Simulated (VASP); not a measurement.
Consider the following.

```xyz
3
Lattice="0.0000 2.7683 2.7683 2.7683 0.0000 2.7683 2.7683 2.7683 0.0000" Properties=species:S:1:pos:R:3 pbc="T T T"
Na     1.3841     1.3841     1.3841
Na     4.1524     4.1524     4.1524
O      0.0000     0.0000     0.0000
```

The numbers are results of PBEsol GGA, VASP's PBE PAW potentials (set 64) (plane waves; VASP), not measurements. Settings: 520 eV cut-off, Gaussian smearing of 0.050 eV, potentials Na_pv O.

Give the energies of bands 8 to 12 at the high-symmetry points, in eV from the valence-band maximum.

```json
[
 {"band": "8", "Γ": "-0.01", "X": "-1.21", "U": "-0.96", "L": "-1.45", "W": "-0.75"},
 {"band": "9", "Γ": "-0.01", "X": "-0.25", "U": "-0.68", "L": "-0.04", "W": "-0.75"},
 {"band": "10", "Γ": "-0.01", "X": "-0.25", "U": "-0.18", "L": "-0.04", "W": "-0.38"},
 {"band": "11", "Γ": "1.93", "X": "4.64", "U": "5.29", "L": "6.15", "W": "5.40"},
 {"band": "12", "Γ": "12.86", "X": "8.98", "U": "8.69", "L": "6.51", "W": "9.25"}
]
```

The gap is indirect, 1.93 eV, from the valence maximum at K-Γ at 0.64 to the conduction minimum at Γ.

The compound is Na2O in the antifluorite structure. It was relaxed first.
